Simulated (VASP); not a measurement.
Output of a VASP run:

File OUTCAR:
```
 ion  position               nearest neighbor table
   1  0.000  0.000  0.000-   2 3.33   2 3.33   2 3.33   2 3.33   2 3.33   2 3.33
   2  0.500  0.500  0.500-   1 3.33   1 3.33   1 3.33   1 3.33   1 3.33   1 3.33
  LATTYP: Found a face centered cubic cell.
 ALAT       =     6.6600000000
 Subroutine PRICEL returns:
 Original cell was already a primitive cell.
 Subroutine GETGRP returns: Found 48 space group operations
The static configuration has the point symmetry O_h .
The dynamic configuration has the point symmetry O_h .
 Subroutine INISYM returns: Found 48 space group operations
 Subroutine IBZKPT returns following result:
 Found     16 irreducible k-points:

 Following reciprocal coordinates:
            Coordinates               Weight
  0.000000  0.000000  0.000000      1.000000
  0.166667  0.000000  0.000000      8.000000
  0.333333  0.000000  0.000000      8.000000
  0.500000  0.000000  0.000000      4.000000
  0.166667  0.166667  0.000000      6.000000
  0.333333  0.166667  0.000000     24.000000
  0.500000  0.166667  0.000000     24.000000
 -0.333333  0.166667  0.000000     24.000000
 -0.166667  0.166667  0.000000     12.000000
  0.333333  0.333333  0.000000      6.000000
  0.500000  0.333333  0.000000     24.000000
 -0.333333  0.333333  0.000000     12.000000
  0.500000  0.500000  0.000000      3.000000
  0.500000  0.333333  0.166667     24.000000
 -0.333333  0.333333  0.166667     24.000000
 -0.333333  0.500000  0.166667     12.000000
   k-points           NKPTS =     16   k-points in BZ     NKDIM =     16   number of bands    NBANDS=     12
   number of dos      NEDOS =    301   number of ions     NIONS =      2
   total plane-waves  NPLWV =  46656
   dimension x,y,z NGX =    36 NGY =   36 NGZ =   36
   dimension x,y,z NGXF=    72 NGYF=   72 NGZF=   72
   ions per type =               1   1
   PREC   = accura    normal or accurate (medium, high low for compatibility)
   ISTART =      0    job   : 0-new  1-cont  2-samecut
   ICHARG =      2    charge: 1-file 2-atom 10-const
   ISPIN  =      1    spin polarized calculation?
   LNONCOLLINEAR =      F non collinear calculations
   LSORBIT =      F    spin-orbit coupling
   INIWAV =      1    electr: 0-lowe 1-rand  2-diag
   ENCUT  =  520.0 eV  38.22 Ry    6.18 a.u.   8.76  8.76  8.76*2*pi/ulx,y,z
   NELM   =    100;   NELMIN=  2; NELMDL= -5     # of ELM steps
   EDIFF  = 0.1E-05   stopping-criterion for ELM
   LREAL  =      F    real-space projection
   NLSPLINE    = F    spline interpolate recip. space projectors
   LMAXMIX     =    4 max onsite mixed and CHGCAR
   VOSKOWN=      0    Vosko Wilk Nusair interpolation
   EDIFFG = -.1E-01   stopping-criterion for IOM
   NSW    =     60    number of steps for IOM
   NBLOCK =      1;   KBLOCK =     60    inner block; outer block
   IBRION =      2    ionic relax: 0-MD 1-quasi-New 2-CG
   NFREE  =      1    steps in history (QN), initial steepest desc. (CG)
   ISIF   =      3    stress and relaxation
   ISYM   =      2    0-nonsym 1-usesym 2-fastsym
   TEIN   =    0.0    initial temperature
   TEBEG  =    0.0;   TEEND  =   0.0 temperature during run
   SMASS  =  -3.00    Nose mass-parameter (am)
   PSTRESS=    0.0 pullay stress
   NELECT =      16.0000    total number of electrons
   EFERMI =   0.00;   METHOD = LEGACY
   ISMEAR =     0;   SIGMA  =   0.05  broadening in eV -4-tet -1-fermi 0-gaus
   IALGO  =     38    algorithm
   LDIAG  =      T    sub-space diagonalisation (order eigenvalues)
   IMIX   =      4    mixing-type and parameters
     AMIX     =   0.40;   BMIX     =  1.00
     AMIX_MAG =   1.60;   BMIX_MAG =  1.00
     AMIN     =   0.10
   GGA     = ML    functional components
   VOSKOWN =     0    Vosko Wilk Nusair interpolation
   LHFCALC =     F    Hartree Fock is set to
   LHFONE  =     F    Hartree Fock one center treatment
   AEXX    =    0.0000 exact exchange contribution
   LUSE_VDW   =     T    switch on vdW DFT
   IVDW    =     0    specifies the selected vdW correction
   LEPSILON=     F    determine dielectric tensor
...
```

OSZICAR:
```
       N       E                     dE             d eps       ncg     rms          rms(c)
DAV:   1     0.804761387414E+02    0.80476E+02   -0.72676E+03   384   0.119E+03
DAV:   2     0.873994633173E+00   -0.79602E+02   -0.74795E+02   460   0.206E+02
DAV:   3    -0.386384824769E+01   -0.47378E+01   -0.47083E+01   548   0.466E+01
DAV:   4    -0.402882046113E+01   -0.16497E+00   -0.16483E+00   592   0.807E+00
DAV:   5    -0.403130085507E+01   -0.24804E-02   -0.24802E-02   508   0.973E-01    0.145E+01
DAV:   6    -0.383788530316E+01    0.19342E+00   -0.42300E-01   468   0.318E+00    0.918E+00
DAV:   7    -0.383544709079E+01    0.24382E-02   -0.41489E-01   532   0.372E+00    0.153E+00
DAV:   8    -0.382955582633E+01    0.58913E-02   -0.62532E-02   452   0.138E+00    0.447E-01
DAV:   9    -0.382991582088E+01   -0.35999E-03   -0.22154E-03   500   0.391E-01    0.187E-01
DAV:  10    -0.383000525467E+01   -0.89434E-04   -0.46288E-04   460   0.197E-01    0.314E-02
DAV:  11    -0.383001500786E+01   -0.97532E-05   -0.26729E-05   516   0.430E-02    0.367E-02
DAV:  12    -0.383001657503E+01   -0.15672E-05   -0.22303E-06   464   0.139E-02    0.119E-02
DAV:  13    -0.383001810300E+01   -0.15280E-05   -0.53632E-06   448   0.214E-02    0.473E-03
DAV:  14    -0.383001812094E+01   -0.17934E-07   -0.27933E-07   332   0.517E-03
   1 F= -.38300181E+01 E0= -.38300181E+01  d E =-.383002E+01
       N       E                     dE             d eps       ncg     rms          rms(c)
DAV:   1    -0.459279891025E+01   -0.76278E+00   -0.17700E+01   416   0.313E+01    0.820E+00
DAV:   2    -0.410698596016E+01    0.48581E+00   -0.17368E+00   568   0.939E+00    0.387E+00
DAV:   3    -0.391618367220E+01    0.19080E+00   -0.26766E-01   684   0.330E+00    0.346E+00
DAV:   4    -0.388233092345E+01    0.33853E-01   -0.10479E-01   660   0.185E+00    0.175E+00
DAV:   5    -0.388358795095E+01   -0.12570E-02   -0.47793E-02   664   0.115E+00    0.240E-01
DAV:   6    -0.388377658154E+01   -0.18863E-03   -0.80625E-04   464   0.229E-01    0.105E-01
DAV:   7    -0.388381064334E+01   -0.34062E-04   -0.55694E-05   616   0.581E-02    0.241E-02
DAV:   8    -0.388380896413E+01    0.16792E-05   -0.49101E-06   512   0.114E-02    0.733E-03
DAV:   9    -0.388380885917E+01    0.10497E-06   -0.52453E-07   304   0.648E-03
   2 F= -.38838089E+01 E0= -.38838089E+01  d E =-.537907E-01
       N       E                     dE             d eps       ncg     rms          rms(c)
DAV:   1    -0.391286087877E+01   -0.29052E-01   -0.63782E-01   432   0.589E+00    0.108E+00
DAV:   2    -0.389325495612E+01    0.19606E-01   -0.55575E-02   492   0.189E+00    0.558E-01
DAV:   3    -0.388597379932E+01    0.72812E-02   -0.20158E-02   648   0.926E-01    0.338E-01
DAV:   4    -0.388621152704E+01   -0.23773E-03   -0.78027E-04   692   0.173E-01    0.165E-01
DAV:   5    -0.388637840140E+01   -0.16687E-03   -0.87042E-04   636   0.137E-01    0.322E-02
DAV:   6    -0.388638178982E+01   -0.33884E-05   -0.17540E-05   480   0.323E-02    0.177E-02
DAV:   7    -0.388637936371E+01    0.24261E-05   -0.17152E-06   368   0.115E-02    0.677E-03
DAV:   8    -0.388637925908E+01    0.10463E-06   -0.56615E-07   272   0.713E-03
   3 F= -.38863793E+01 E0= -.38863793E+01  d E =-.563611E-01
```

**OUTCAR**
```
------------------------ aborting loop because EDIFF is reached ----------------------------------------
  FORCE on cell =-STRESS in cart. coord.  units (eV):
  Direction    XX          YY          ZZ          XY          YZ          ZX
  --------------------------------------------------------------------------------------
  Total        0.0064214      0.0064214      0.0064214      0.0000000      0.0000000      0.0000000
  in kB        0.1283485      0.1283485      0.1283485      0.0000000      0.0000000      0.0000000
  external PRESSURE =       0.1283485 kB  Pullay stress =       0.0000000 kB
  volume of cell :       80.16
      direct lattice vectors                 reciprocal lattice vectors
     0.000000000  3.422213647  3.422213647    -0.146104262  0.146104262  0.146104262
     3.422213647  0.000000000  3.422213647     0.146104262 -0.146104262  0.146104262
     3.422213647  3.422213647  0.000000000     0.146104262  0.146104262 -0.146104262
 POSITION                                       TOTAL-FORCE (eV/Angst)
 -----------------------------------------------------------------------------------
      0.00000      0.00000      0.00000        -0.000000      0.000000     -0.000000
      3.42221      3.42221      3.42221         0.000000     -0.000000      0.000000
 -----------------------------------------------------------------------------------
    total drift:                                0.000000      0.000000      0.000000
  FREE ENERGIE OF THE ION-ELECTRON SYSTEM (eV)
  ---------------------------------------------------
  free  energy   TOTEN  =        -3.8863792591 eV

  energy  without entropy=       -3.8863792591  energy(sigma->0) =       -3.88637926

 reached required accuracy - stopping structural energy minimisation
```
(Selected blocks of OUTCAR.)

### POSCAR
```
SrTe
1
    0.0000000000     3.3300000000     3.3300000000
    3.3300000000     0.0000000000     3.3300000000
    3.3300000000     3.3300000000     0.0000000000
Sr Te
1 1
Direct
  0.0000000000   0.0000000000   0.0000000000
  0.5000000000   0.5000000000   0.5000000000
```

Q: Reconstruct the remaining input files.

A: Several could match; the one computed here: the input of the run itself, vdW-DF2, plane waves, VASP's PBE PAW potentials (set 64).

**INCAR**
```
# general
SYSTEM   = SrTe
PREC     = Accurate
ENCUT    = 520
LREAL    = F
LASPH    = T   # aspherical one-centre terms

# electronic loop
EDIFF    = 1E-6   # SCF stop (eV)
NELM     = 100   # most electronic steps
ALGO     = Normal   # blocked Davidson
LMAXMIX  = 4

# smearing
ISMEAR   = 0
SIGMA    = 0.05

# functional
GGA      = ML
LUSE_VDW = T
AGGAC    = 0.0
ZAB_VDW  = -1.8867

# ions
IBRION   = 2   # conjugate gradients
NSW      = 60   # most ionic steps
ISIF     = 3   # ions, shape and volume
EDIFFG   = -0.01

# output
LWAVE    = F
LCHARG   = F
```

File KPOINTS:
```
Automatic mesh
0
Gamma
6 6 6
0 0 0
```

POTCAR, in this order: Sr_sv Te (PBE.64 set). Program: vasp_std.

Energy and stress use the plane-wave basis of the starting cell.

The compound is SrTe in the rock salt structure. This run relaxes it. Symmetry was kept, so distortions that lower it aren't found.
